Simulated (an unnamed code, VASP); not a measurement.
# Cross-check of SrHfO3 between VASP and the unnamed code

Wanted: the spread between two codes on one cell, functional and k mesh. The cell is taken from a series of runs on this material, whose earlier steps may have relaxed, scaled, displaced or heated it; both programs get it as it stands.

Calculated with the unnamed code; plane waves, with VASP 6.6.1 beside it; PBEsol.

## (1) The starting structure

Symmetry: Pm-3m, No. 221, cubic system. The conventional cell has a = 4.090 Å, b = 4.090 Å, c = 4.090 Å, α = 90.00°, β = 90.00°, γ = 90.00°. Hf has 6 O at 2.04 Å nearest. Sr has 12 O at 2.89 Å nearest. Nearest to O lie 2 Hf at 2.04 Å and 4 Sr at 2.89 Å. O has 2 Hf at 2.04 Å and 4 Sr at 2.89 Å nearest. Farther neighbours and most contacts between anions are not listed.

## (2) the unnamed code: relaxation of cell and atoms, PBEsol

The unnamed code runs on its PAW soft_1 files.

The relaxed volume is the usual yardstick between codes: in a stiff, nearly cubic crystal its relative difference is about their pressure difference at one cell divided by the bulk modulus.

File input.yaml:

```yaml
crystal:
  lattice:
    - [4.09, 4.09, 0.0]
    - [-4.09, 4.09, 0.0]
    - [0.0, 0.0, 8.18]
  atoms:
    - { symbol: Hf, position: [0.5, 0.0, 0.25] }
    - { symbol: Hf, position: [0.5, 0.0, 0.75] }
    - { symbol: Hf, position: [0.0, 0.5, 0.25] }
    - { symbol: Hf, position: [0.0, 0.5, 0.75] }
    - { symbol: Sr, position: [0.0, 0.0, 0.0] }
    - { symbol: Sr, position: [0.0, 0.0, 0.5] }
    - { symbol: Sr, position: [0.5, 0.5, 0.0] }
    - { symbol: Sr, position: [0.5, 0.5, 0.5] }
    - { symbol: O, position: [0.5, 0.0, 0.0] }
    - { symbol: O, position: [0.25, 0.75, 0.25] }
    - { symbol: O, position: [0.25, 0.25, 0.25] }
    - { symbol: O, position: [0.5, 0.0, 0.5] }
    - { symbol: O, position: [0.25, 0.75, 0.75] }
    - { symbol: O, position: [0.25, 0.25, 0.75] }
    - { symbol: O, position: [0.0, 0.5, 0.0] }
    - { symbol: O, position: [0.75, 0.25, 0.25] }
    - { symbol: O, position: [0.75, 0.75, 0.25] }
    - { symbol: O, position: [0.0, 0.5, 0.5] }
    - { symbol: O, position: [0.75, 0.25, 0.75] }
    - { symbol: O, position: [0.75, 0.75, 0.75] }
kpoints:
  mp_grid: { grid: [5, 5, 3] }
scf:
  occupations: { method: fermi_dirac, width: 0.02 }
hamiltonian:
  xc: pbesol
  pseudopotentials: { kind: paw, paw: { folder: soft_1 }, xc_functional: pbe }
basis:
  ecutwfc: 600
output:
  forces: true
  stress: true
relax:
  f_tol: 0.005
  max_steps: 70
  cell: { stress_tol: 0.02, p_target: 0 }
```

On the command line:

```sh
$ dft run input.yaml --threads 4 --pin off --max-ram 10240MiB --backend cpu --events-out ev --progress --plain --runs-dir out
```

Numbers of over 12 decimals in the logs are rounded to 6 here.

Log:

```text
Engine: dft, aarch64-unknown-linux-gnu
Pseudopotentials: kind: paw
Pseudopotential: Hf, paw, valence charge 26, recommended cutoff 420 eV (normal), soft_1/Hf.paw
Pseudopotential: Sr, paw, valence charge 10, recommended cutoff 420 eV (normal), soft_1/Sr.paw
Pseudopotential: O, paw, valence charge 6, recommended cutoff 420 eV (normal), soft_1/O.paw
Functional definition: PBEsol
  exchange = pbesol_x
  correlation = pbesol_c
Crystal: 20 atoms, lattice volume = 273.672 Å³
Basis set: ecut = 600 eV, 9141 PW (Γ), exchange–correlation on 96×96×144 points (8 copies of the dense FFT grid, shifted against one another)
Bands: 130, of which v1, the nominal top of the filled ones, is band 108 counted from 1 (107 counted from 0)
Symmetry: 64 space group operations
Space group: Pm-3m (ITA 221), of the structure as read, at distance tolerance 6.5e-5 Å
k-points: 12 of 75
Non-local potential: Hf, projectors of the file, l = 0: 3, l = 1: 2, l = 2: 2, l = 3: 3
Non-local potential: Sr, projectors of the file, l = 0: 3, l = 1: 2, l = 2: 2
Non-local potential: O, projectors of the file, l = 0: 2, l = 1: 2, l = 2: 1
PAW form: soft (Blöchl's): semilocal exchange-correlation on the pseudo side does not see the compensation charge
PAW frozen core: Hf, regenerated for the run's functional, and the local potential with it (the file was generated under x = pbe(κ = 0.804, μ = 0.219515), c = pbe(β = 0.066725))
PAW frozen core: Sr, regenerated for the run's functional, and the local potential with it (the file was generated under x = pbe(κ = 0.804, μ = 0.219515), c = pbe(β = 0.066725))
PAW frozen core: O, regenerated for the run's functional, and the local potential with it (the file was generated under x = pbe(κ = 0.804, μ = 0.219515), c = pbe(β = 0.066725))
PAW one-centre angular grid: Hf, 590 points (default); XC on 64 Gauss nodes
PAW one-centre angular grid: Sr, 110 points (default); XC on 64 Gauss nodes
PAW one-centre angular grid: O, 110 points (default); XC on 64 Gauss nodes
Initial density: superposition of atomic densities (chi_scale 0.1, normalization cell, long waves kept (reshape's long-wave potential 0.00 eV rms))
Initial wavefunctions: pseudopotential atomic-orbital guess
Functional: x = pbesol(κ = 0.804, μ = 0.123457), c = pbesol(β = 0.046)
SCF iter   1: F=—  HF=-83136.056354 eV  |F-HF|=—  |Δ(HF+E_count)|=         —  Δρ=9.15e-2  dr2=1.87e1  ethr=3.10e-3  ⟨swp⟩=8.3  Hψ=7077  notcnv=0  defer=30
preconditioner: auto → Resta (q_TF=auto, 2.623 Å⁻¹)  ε∞=4.1  [insulator: Δε(μ)=2.229 eV  Ē_g=17.897 eV  σ=0.020 eV  W_gap=1.00  n_scr=90 (ndim 8)  ℏωp=31.7 eV  f_vac=0.000  D(μ)=0.00/eV (n_scr^D=0)  ε∞_Penn≈4.1]
SCF iter   2: F=—  HF=-83131.873770 eV  |F-HF|=—  |Δ(HF+E_count)|=    4.18e0  Δρ=3.42e-2  dr2=2.78e0  ethr=3.10e-3  ⟨swp⟩=3.8  Hψ=3250  notcnv=0  defer=198
SCF iter   3: F=—  HF=-83131.220428 eV  |F-HF|=—  |Δ(HF+E_count)|=   6.53e-1  Δρ=1.86e-2  dr2=7.97e-1  ethr=1.29e-3  ⟨swp⟩=2.0  Hψ=2483  notcnv=0  defer=198
SCF iter   4: F=—  HF=-83131.126135 eV  |F-HF|=—  |Δ(HF+E_count)|=   9.43e-2  Δρ=6.18e-3  dr2=5.35e-2  ethr=3.69e-4  ⟨swp⟩=3.4  Hψ=2791  notcnv=0  defer=198
SCF iter   5: F=—  HF=-83131.153435 eV  |F-HF|=—  |Δ(HF+E_count)|=   2.73e-2  Δρ=2.47e-3  dr2=1.35e-2  ethr=2.48e-5  ⟨swp⟩=2.5  Hψ=2612  notcnv=0  defer=194
SCF iter   6: F=—  HF=-83131.156742 eV  |F-HF|=—  |Δ(HF+E_count)|=   3.31e-3  Δρ=4.18e-4  dr2=4.81e-4  ethr=6.27e-6  ⟨swp⟩=2.0  Hψ=2732  notcnv=0  defer=194
SCF iter   7: F=—  HF=-83131.157335 eV  |F-HF|=—  |Δ(HF+E_count)|=   5.93e-4  Δρ=1.59e-4  dr2=6.75e-5  ethr=2.23e-7  ⟨swp⟩=2.0  Hψ=2662  notcnv=0  defer=194
SCF iter   8: F=—  HF=-83131.157387 eV  |F-HF|=—  |Δ(HF+E_count)|=   5.16e-5  Δρ=4.16e-5  dr2=5.14e-6  ethr=3.12e-8  ⟨swp⟩=2.0  Hψ=2646  notcnv=0  defer=194
SCF iter   9: F=—  HF=-83131.157535 eV  |F-HF|=—  |Δ(HF+E_count)|=   1.49e-4  Δρ=1.25e-5  dr2=4.18e-7  ethr=2.38e-9  ⟨swp⟩=2.0  Hψ=2419  notcnv=0  defer=194
SCF iter  10: F=—  HF=-83131.157535 eV  |F-HF|=—  |Δ(HF+E_count)|=   1.03e-7  Δρ=1.49e-5  dr2=4.59e-7  ethr=4.63e-11  ⟨swp⟩=5.8  Hψ=6355  notcnv=0
SCF iter  11: F=-83131.157535 eV  HF=-83131.157535 eV  |F-HF|=1.35e-9  |Δ(HF+E_count)|=   1.00e-7  Δρ=1.02e-6  dr2=1.34e-9  ethr=4.63e-11  ⟨swp⟩=3.2  Hψ=5839  notcnv=0
SCF 1 converged in 11 iterations: F = -83131.157535 eV  dr2 = 1.34e-9
  greatest PAW one-centre occupation: 0.999 electrons in one spin orbital (limit 2), on the Hf atom at site 3 (counted from 0), in its partial waves of l = 0
relax step   1: F+E_penalty+E_count = -83131.15753525 eV  Δ(F+E_penalty+E_count) = +0.000e0 eV  max|allowed force component| = 6.527e-26 eV/Å  Δτ_max = 0.0000 Å  P = +2.096 GPa  Ω = 273.672 Å³  (11 SCF iters, dr2 threshold 1.00e-7 eV, accepted)
[...]
relax step   2: F+E_penalty+E_count = -83131.17562080 eV  Δ(F+E_penalty+E_count) = -1.809e-2 eV  max|allowed force component| = 7.383e-26 eV/Å  Δτ_max = 0.0000 Å  P = -0.737 GPa  Ω = 278.173 Å³  energy of the carried Pulay correction = -4.353e-4 eV  (6 SCF iters, dr2 threshold 2.00e-6 eV, accepted)
[...]
relax step   3: F+E_penalty+E_count = -83131.17852433 eV  Δ(F+E_penalty+E_count) = -2.904e-3 eV  max|allowed force component| = 3.958e-27 eV/Å  Δτ_max = 0.0000 Å  P = -0.015 GPa  Ω = 276.988 Å³  energy of the carried Pulay correction = -3.214e-4 eV  (6 SCF iters, dr2 threshold 1.36e-6 eV, accepted)
[...]
relax step   4: F+E_penalty+E_count = -83131.17884572 eV  Δ(F+E_penalty+E_count) = -3.214e-4 eV  max|allowed force component| = 2.436e-28 eV/Å  Δτ_max = 0.0000 Å  P = -0.015 GPa  Ω = 276.988 Å³  stress off target by 1.46e-2 GPa  SCF on the basis re-selected at this cell (its energy is not comparable with the rows above)  (7 SCF iters)
basis re-selected at this cell: Δ(F+E_penalty+E_count) = -3.214e-4 eV, ΔP = +0.000 GPa vs the last step (what re-selecting the basis moved, of the pressure what is left beyond the Pulay correction that the steps carried, after the strain that the cell walked since its last selection, with what the two solves' SCF thresholds leave and, on support functions, any second-order correction that the steps lacked; it is no m [...]
SCF converged after 7 iterations
Free energy (F): -83131.178846 eV
Harris-Foulkes:  -83131.178846 eV  (|F-HF|=1.46e-11)
Internal energy: -83131.178846 eV  (E = F + TS)
E sigma→0 (E₀):  -83131.178846 eV
Fermi energy:    12.211252 eV
--- Per-component energies (eV) ---
  E_band       = -609.561550
  E_kinetic    = 4578.859586
  E_local      = -38069.107738  (includes V_loc(G=0)·N_el)
  E_nonlocal   = 1859.740033
  E_hartree    = 17368.322439
  E_xc         = -2607.470922
  E_vxc        = -2736.207787  (∫ρ·V_xc dr)
  E_paw        = -42769.815099  (= ΣΔE_a)
  E_vpaw       = -979.492715  (= ΣTr[D̂ρ^β])
  E_aug_tail   = 0.002332  (compensation charges beyond the density's cutoff)
  E_ewald      = -23497.674550
  E_core_change = 5.965071  (= ΣΔE_core)
  E_smearing   = -0.000000  (= −TS)
  E_closure    = -0.000000  (closes the sum)
  Σ components = -83131.178846   (vs F -83131.178846, Δ=0.00e0)
--- Forces (eV/Å), atoms counted from 1 ---
  atom   1  Hf    -0.00000000    -0.00000000     0.00000000
  atom   2  Hf    -0.00000000     0.00000000     0.00000000
  atom   3  Hf     0.00000000    -0.00000000    -0.00000000
  atom   4  Hf    -0.00000000    -0.00000000    -0.00000000
  atom   5  Sr     0.00000000    -0.00000000    -0.00000000
  atom   6  Sr    -0.00000000     0.00000000     0.00000000
  atom   7  Sr     0.00000000    -0.00000000     0.00000000
  atom   8  Sr     0.00000000     0.00000000    -0.00000000
  atom   9  O     -0.00000000    -0.00000000     0.00000000
  atom  10  O     -0.00000000    -0.00000000     0.00000000
  atom  11  O     -0.00000000    -0.00000000    -0.00000000
  atom  12  O      0.00000000    -0.00000000     0.00000000
  atom  13  O     -0.00000000    -0.00000000     0.00000000
  atom  14  O      0.00000000     0.00000000     0.00000000
  atom  15  O     -0.00000000    -0.00000000     0.00000000
  atom  16  O     -0.00000000     0.00000000     0.00000000
  atom  17  O      0.00000000    -0.00000000    -0.00000000
  atom  18  O      0.00000000    -0.00000000     0.00000000
  atom  19  O     -0.00000000     0.00000000     0.00000000
  atom  20  O      0.00000000    -0.00000000     0.00000000
  max |Σ_I F_I| component: 7.89e-28 eV/Å
--- Stress (GPa, compression-positive) ---
       -0.014577       0.000000      -0.000000
       -0.000000      -0.014577      -0.000000
       -0.000000       0.000000      -0.014417
  P = ⅓ Tr σ = -0.0145 GPa (-0.145 kbar)
--- Relaxed structure (3 steps of the walk, 3 accepted, 1 SCFs on fresh bases) ---
  F+E_penalty+E_count = -83131.17884572 eV   max|allowed force component| = 2.436e-28 eV/Å   (the final SCF, on the basis selected at the relaxed cell)
  cell:  # Å, volume = 276.9878 Å³
    - [4.106448, 4.106448, 0]
    - [-4.106448, 4.106448, 0]
    - [0, 0, 8.212926]
  atoms:
    - { symbol: Hf, position: [0.5, 0, 0.25] }
    - { symbol: Hf, position: [0.5, 0, 0.75] }
    - { symbol: Hf, position: [0, 0.5, 0.25] }
    - { symbol: Hf, position: [0, 0.5, 0.75] }
    - { symbol: Sr, position: [0, 0, 0] }
    - { symbol: Sr, position: [0, 0, 0.5] }
    - { symbol: Sr, position: [0.5, 0.5, 0] }
    - { symbol: Sr, position: [0.5, 0.5, 0.5] }
    - { symbol: O, position: [0.5, 0, 0] }
    - { symbol: O, position: [0.25, 0.75, 0.25] }
    - { symbol: O, position: [0.25, 0.25, 0.25] }
    - { symbol: O, position: [0.5, 0, 0.5] }
    - { symbol: O, position: [0.25, 0.75, 0.75] }
    - { symbol: O, position: [0.25, 0.25, 0.75] }
    - { symbol: O, position: [0, 0.5, 0] }
    - { symbol: O, position: [0.75, 0.25, 0.25] }
    - { symbol: O, position: [0.750000, 0.750000, 0.25] }
    - { symbol: O, position: [0, 0.5, 0.5] }
    - { symbol: O, position: [0.75, 0.25, 0.75] }
    - { symbol: O, position: [0.750000, 0.750000, 0.75] }
```

Together with a second run for the bands and any earlier pass of the relaxation (not shown), it took 87 s on 4 threads of Arm Neoverse V2, shared host.

(Part 1 of 2 ends here.)

[Lines on the potential files, build, host, timing and source positions are cut from VASP's logs without a mark.]

[Logs are printed without paths, hosts, clocks, repeated set-up lines and the standing remarks that a program may print on its own settings, such as how far it seeks lower states.]

[Hosts, paths, dates, database ids (printed as entryN), source tags and the programs' standing remarks are cut or masked in the printed files.]

[VASP runs that did not converge can be left out without a line of their own.]
